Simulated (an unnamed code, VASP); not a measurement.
H2AuO2 in VASP and in the unnamed code

```
Au O H
1.0
     1.60836    2.78577    0.00000
    -1.60836    2.78577    0.00000
     0.00000    0.00000    4.87935
Au O H
1 2 2
Direct
  0.00000 0.00000 0.00000
  0.33333 0.33333 0.27237
  0.66667 0.66667 0.72763
  0.33333 0.33333 0.47210
  0.66667 0.66667 0.52790
```

Alike in both runs: functional r2SCAN; k mesh 8 × 8 × 5; occupations fermi-dirac, width 0.0465 eV; no spin polarisation.

The unnamed code relaxed the structure, and its values are those at the end. VASP's run is a single point on that final structure, the one shown.

```csv
,VASP,unnamed code
version,VASP 6.6.1,unnamed code
potentials or method,"VASP PAW PBE potentials, release 64 (Au, O, H)",PAW plane waves
plane-wave cutoff (eV),520,500
valence electrons in the cell,25,33
```

```csv
,VASP,unnamed code,unnamed code less VASP
pressure (GPa),12.0,11.7,-0.25
rms of the force components (eV/Å),0.074,0.000,-0.0741
```

The two sets of potentials don't hold the same shells in valence. The unnamed code warned: «stress_scf_threshold_loose».

Caveats: the PAW data sets were made with another functional, which shifts forces and pressure a little (VASP); an odd number of electrons without spin polarisation forces a metal; a magnetic or distorted state may lie lower. The runs have no spin-orbit coupling, so splittings on Au are missing.
